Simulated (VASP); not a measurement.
Level of theory: PBE GGA, VASP's PBE PAW potentials (set 64) (plane waves; VASP 6.6.1).

VASP ran on this input.

File KPOINTS:
```
Automatic mesh
0
Gamma
4 5 1
0 0 0
```

### INCAR
```
# general
SYSTEM  =  AlP(110) slab
PREC    =  Normal
ENCUT   =  400
LREAL   =  .FALSE.
LASPH   =  .TRUE.

# electronic loop
EDIFF   =  1E-6
NELM    =  100
NELMIN  =  4
ALGO    =  Normal

# smearing
ISMEAR  =  0
SIGMA   =  0.05

# functional
GGA     =  PE

# output
LWAVE   =  .FALSE.
LCHARG  =  .FALSE.
LORBIT  =  11
LVHAR   =  .TRUE.

# other
LDIPOL  =  .TRUE.
IDIPOL  =  3
DIPOL   =  0.5 0.5 0.5
```

File POSCAR:
```
AlP(110) slab
1
    5.5055671574     0.0000000000     0.0000000000
    0.0000000000     3.8930238458     0.0000000000
    0.0000000000     0.0000000000    30.6972798815
Al P
8 8
Direct
  0.9399517449   0.0000000000   0.7073832021
  0.5158665260   0.5000000000   0.6617233610
  0.0105065113   0.0000000000   0.5944188879
  0.5115460487   0.5000000000   0.5323446233
  0.0115460487   0.0000000000   0.4676553767
  0.5105065113   0.5000000000   0.4055811121
  0.0158665260   0.0000000000   0.3382766390
  0.4399517449   0.5000000000   0.2926167979
  0.2647649226   0.0000000000   0.6580883564
  0.7376673314   0.5000000000   0.7281910352
  0.2612555032   0.0000000000   0.5313063213
  0.7584414121   0.5000000000   0.5961927678
  0.2584414121   0.0000000000   0.4038072322
  0.7612555032   0.5000000000   0.4686936787
  0.2376673314   0.0000000000   0.2718089648
  0.7647649226   0.5000000000   0.3419116436
```

POTCAR, in this order: Al P (PBE.64 set). Program: vasp_std. Read from the step before: WAVECAR.

The run wrote:

OSZICAR:
```
       N       E                     dE             d eps       ncg     rms          rms(c)
DAV:   1    -0.805938687320E+02   -0.80594E+02   -0.14862E-05   916   0.185E-02    0.603E-03
DAV:   2    -0.805938683867E+02    0.34527E-06   -0.38876E-06   795   0.915E-03    0.398E-03
DAV:   3    -0.805938681883E+02    0.19843E-06   -0.48395E-07   446   0.349E-03    0.311E-03
DAV:   4    -0.805938681599E+02    0.28349E-07   -0.53623E-07   475   0.308E-03
   1 F= -.80593868E+02 E0= -.80593868E+02  d E =-.980654E-13
```

OUTCAR:
```
------------------------ aborting loop because EDIFF is reached ----------------------------------------
  FORCE on cell =-STRESS in cart. coord.  units (eV):
  Direction    XX          YY          ZZ          XY          YZ          ZX
  --------------------------------------------------------------------------------------
  Total       -1.2183578     -2.1847684     -0.4247000      0.0000000      0.0000000      0.0000000
  in kB       -2.9668556     -5.3201879     -1.0341983      0.0000000      0.0000000      0.0000000
  external PRESSURE =      -3.1070806 kB  Pullay stress =       0.0000000 kB
  volume of cell :      657.94
      direct lattice vectors                 reciprocal lattice vectors
     5.505567157  0.000000000  0.000000000     0.181634330  0.000000000  0.000000000
     0.000000000  3.893023846  0.000000000     0.000000000  0.256869734  0.000000000
     0.000000000  0.000000000 30.697279881     0.000000000  0.000000000  0.032576176
 POSITION                                       TOTAL-FORCE (eV/Angst)
 -----------------------------------------------------------------------------------
      5.17497      0.00000     21.71474        -0.020606      0.000000     -0.008725
      2.84014      1.94651     20.31311        -0.015807      0.000000      0.000498
      0.05784      0.00000     18.24704         0.015720      0.000000      0.002427
      2.81635      1.94651     16.34153         0.005386      0.000000     -0.005634
      0.06357      0.00000     14.35575         0.005386      0.000000      0.005634
      2.81063      1.94651     12.45024         0.015720      0.000000     -0.002427
      0.08735      0.00000     10.38417        -0.015807      0.000000     -0.000498
      2.42218      1.94651      8.98254        -0.020606      0.000000      0.008725
      1.45768      0.00000     20.20152         0.022085      0.000000      0.002939
      4.06128      1.94651     22.35348         0.001877      0.000000     -0.016820
      1.43836      0.00000     16.30966        -0.005927      0.000000     -0.016195
      4.17565      1.94651     18.30150        -0.002729      0.000000     -0.009536
      1.42287      0.00000     12.39578        -0.002729      0.000000      0.009536
      4.19114      1.94651     14.38762        -0.005927      0.000000      0.016195
      1.30849      0.00000      8.34380         0.001877      0.000000      0.016820
      4.21046      1.94651     10.49576         0.022085      0.000000     -0.002939
 -----------------------------------------------------------------------------------
    total drift:                               -0.000313     -0.000000      0.000000
  FREE ENERGIE OF THE ION-ELECTRON SYSTEM (eV)
  ---------------------------------------------------
  free  energy   TOTEN  =       -80.5938681599 eV

  energy  without entropy=      -80.5938681599  energy(sigma->0) =      -80.59386816

 total charge

# of ion       s       p       d       tot
------------------------------------------
    1        0.430   0.341   0.000   0.771
    2        0.391   0.371   0.000   0.761
    3        0.393   0.373   0.000   0.766
    4        0.394   0.374   0.000   0.768
    5        0.394   0.374   0.000   0.768
    6        0.393   0.373   0.000   0.766
    7        0.391   0.371   0.000   0.761
    8        0.430   0.341   0.000   0.771
    9        1.014   1.575   0.000   2.588
   10        1.051   1.490   0.000   2.541
   11        1.010   1.579   0.000   2.589
   12        1.012   1.570   0.000   2.582
   13        1.012   1.570   0.000   2.582
   14        1.010   1.579   0.000   2.589
   15        1.051   1.490   0.000   2.541
   16        1.014   1.575   0.000   2.588
--------------------------------------------------
tot         11.388  15.346   0.000  26.734
```
(Selected blocks of OUTCAR.)

File OUTCAR:
```
 val. band max:       -0.5951172468   @ k =   0.0000   0.0000   0.0000

 cond. band min:       0.8162772544   @ k =   0.0000   0.4000   0.0000


 Fermi energy:        -0.3533047554

 k-point     1 :       0.0000    0.0000    0.0000
  band No.  band energies     occupation
      1     -11.8544      2.00000
      2     -11.5891      2.00000
      3     -11.1414      2.00000
      4     -10.5422      2.00000
      5     -10.0395      2.00000
      6      -9.7511      2.00000
      7      -9.6430      2.00000
      8      -9.6266      2.00000
      9      -5.7520      2.00000
     10      -5.5674      2.00000
     11      -5.2314      2.00000
     12      -4.7080      2.00000
     13      -4.2158      2.00000
     14      -3.7831      2.00000
     15      -3.6318      2.00000
     16      -3.4097      2.00000
     17      -2.8618      2.00000
     18      -2.8049      2.00000
     19      -2.5582      2.00000
     20      -2.3982      2.00000
     21      -2.3520      2.00000
     22      -2.1472      2.00000
     23      -2.0127      2.00000
     24      -1.5653      2.00000
     25      -1.4083      2.00000
     26      -1.3361      2.00000
     27      -1.1770      2.00000
     28      -0.8767      2.00000
     29      -0.7624      2.00000
     30      -0.7023      2.00000
     31      -0.6743      2.00000
     32      -0.5951      2.00000
     33       1.1688      0.00000
     34       1.4720      0.00000
     35       1.9970      0.00000
     36       2.0607      0.00000
     37       2.1282      0.00000
     38       2.7759      0.00000
     39       2.8064      0.00000
     40       2.9716      0.00000
     41       3.4422      0.00000

 k-point     2 :       0.2500    0.0000    0.0000
  band No.  band energies     occupation
      1     -11.6341      2.00000
      2     -11.3813      2.00000
      3     -10.9690      2.00000
      4     -10.4534      2.00000
      5     -10.1674      2.00000
      6     -10.1242      2.00000
      7      -9.9679      2.00000
...
```

The cell is a thin slab with vacuum, built from AlP (zinc blende): (110) face.
